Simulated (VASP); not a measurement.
Here is a VASP 6.6.1 calculation.

INCAR

```
  ALGO = Normal
  EDIFF = 1E-6
  ENCUT = 520
  GGA = PE
  ISIF = 2
  ISMEAR = -1
  ISYM = 0
  LASPH = T
  LCHARG = F
  LREAL = Auto
  LWAVE = F
  NBANDS = 70
  NELM = 100
  PREC = Accurate
  SIGMA = 0.05
```

Contents of KPOINTS:

```
Automatic mesh
0
Gamma
  1 1 1
  0.25 0.25 0.25
```

POSCAR

```
B2P3
1.0
    7.0141520000      0.0701380000     -0.0048670000
    0.0701380000      7.2226980000      0.0539610000
   -0.0048670000      0.0539610000      7.2453270000
P B
15 10
Direct
    0.3081563829      0.7188015674      0.7092693740
    0.5942801112      0.9788836417      0.8296632880
    0.6214435752      0.3152593106      0.2205370245
    0.1040029578      0.0300143238      0.8215941916
    0.5823439588      0.9520293145      0.3611003084
    0.8340256109      0.8979209853      0.1635071113
    0.8880920512      0.2503723791      0.8917721726
    0.5292019897      0.6579388509      0.4891534347
    0.1204921095      0.7215366080      0.4475252253
    0.0550621823      0.2235698717      0.4210519323
    0.3265028533      0.9080051419      0.1590930573
    0.1870678349      0.3404941042      0.1733724450
    0.8425472329      0.5849487655      0.5511599762
    0.3757178144      0.1896556929      0.7897946646
    0.1404920390      0.4704557412      0.7680997024
    0.7172857320      0.1127535666      0.0376948804
    0.6531119250      0.4680671981      0.7954822911
    0.8004278051      0.3154242769      0.4330220117
    0.4578733472      0.7634451854     -0.0349758950
    0.0651842113      0.9687149890      0.3198475958
    0.8394663046      0.6503886765      0.0450421436
    0.0225126204      0.4746037067      0.0073343106
    0.6227907562      0.5673372624     -0.0076167664
    0.2456169772      0.1405033850      0.0202256868
    0.7451991712      0.3239386481      0.6506401755
```

Potentials or basis: VASP PAW PBE potentials, release 64 (P, B).

Launch:

```console
$ cat potpaw_PBE.64/P/POTCAR potpaw_PBE.64/B/POTCAR > POTCAR
$ mpirun -np 1 vasp_std > vasp.out
```

What does it give for the largest force?

2.020 eV/Å.

Estimate the band gap on the k mesh.

zero (an odd number of electrons rules out a gap without spin polarisation).

What does it give for the pressure?

-1.9 GPa.

Forces in eV/Å, atoms in the order of the input:
```
P   -0.106  0.323  0.025
P    0.720 -1.212  1.422
P   -0.173  0.559 -1.689
P   -0.411  0.172  0.073
P   -0.544 -0.832 -0.292
P    0.724 -0.002  0.552
P    0.285  0.718 -0.601
P    0.244  0.292 -0.413
P   -0.394  0.644 -0.027
P    0.954 -1.029 -0.649
P   -0.166  1.470 -0.386
P    0.211  0.256  0.186
P   -0.286 -1.094  0.720
P   -1.310  1.529 -0.165
P    0.703 -0.173 -1.011
B   -0.097 -0.041  0.343
B    0.497 -0.710 -0.371
B   -0.104  0.759 -0.262
B    0.622 -0.116 -0.302
B    0.027 -1.619 -0.068
B    0.481 -0.943  0.243
B   -1.292  0.910  0.089
B   -0.793  0.744  0.721
B    0.839 -1.228  0.739
B   -0.633  0.623  1.126
```

Caveat: the k points lie up to 0.90 Å⁻¹ apart, too coarse for converged energies and pressures of a metal; the atoms stand as in a frame of molecular dynamics.

Time and hardware: the PBE single point behind this (25 atoms in its input) needed 2 min of wall time on one MPI rank of Intel Xeon 8259CL. The host was shared, so the time is rough.
